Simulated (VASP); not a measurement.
## CdSe in VASP 6.6.1, single-point calculation

INCAR

```
PREC = Accurate
GGA = PE
LREAL = .FALSE.
SIGMA = 0.02
NSW = 0
MAGMOM = 1
EDIFF = 1E-7
LCHARG = .FALSE.
LWAVE = .FALSE.
ISMEAR = -1
LASPH = .TRUE.
ENCUT = 520
NBANDS = 16
IBRION = -1
ISPIN = 2
NELM = 72
ISIF = 2
```

KPOINTS

```
KPOINTS created by Atomic Simulation Environment
0
Gamma
8 8 8
0 0 0
```

POSCAR

```
Cd Se
 1.0000000000000000
     0.0000000000000000    3.0677809641852400    3.0677809641852400
     3.0677809641852400    0.0000000000000000    3.0677809641852400
     3.0677809641852400    3.0677809641852400    0.0000000000000000
 Cd  Se
   1   1
Cartesian
  0.0000000000000000  0.0000000000000000  0.0000000000000000
  1.5338904820926200  1.5338904820926200  1.5338904820926200
```

The recommended PBE PAW datasets give the neutral cell 18 valence electrons.

Command

```
mpirun -np 1 vasp_std
```

Q: Predict the outcome of this run.

A: VASP stopped before the first electronic step.

Standard output (part)

```
POSCAR found type information on POSCAR CdSe
 POSCAR found :  2 types and       2 ions
|     EEEEEEE  RRRRRR   RRRRRR   OOOOOOO  RRRRRR      ###     ###     ###     |
|     E        R     R  R     R  O     O  R     R     ###     ###     ###     |
|     E        R     R  R     R  O     O  R     R     ###     ###     ###     |
|     EEEEE    RRRRRR   RRRRRR   O     O  RRRRRR       #       #       #      |
|     E        R    R   R    R   O     O  R    R      ###     ###     ###     |
|     EEEEEEE  R     R  R     R  OOOOOOO  R     R     ###     ###     ###     |
|     ERROR: You have set 1 value(s) for MAGMOM; however for                  |
|     spin-polarized calculations (ISPIN=2), MAGMOM has to be a list of       |
|     NIONS values. NIONS=2 in your calculation.                              |
|       ---->  I REFUSE TO CONTINUE WITH THIS SICK JOB ... BYE!!! <----       |
```

The fault: too few starting moments.

Cost: the VASP run behind this (2 atoms in its input) lasted 0.8 s of wall time on one MPI rank of Intel Xeon Platinum 8488C. The host was shared, so the time is rough.
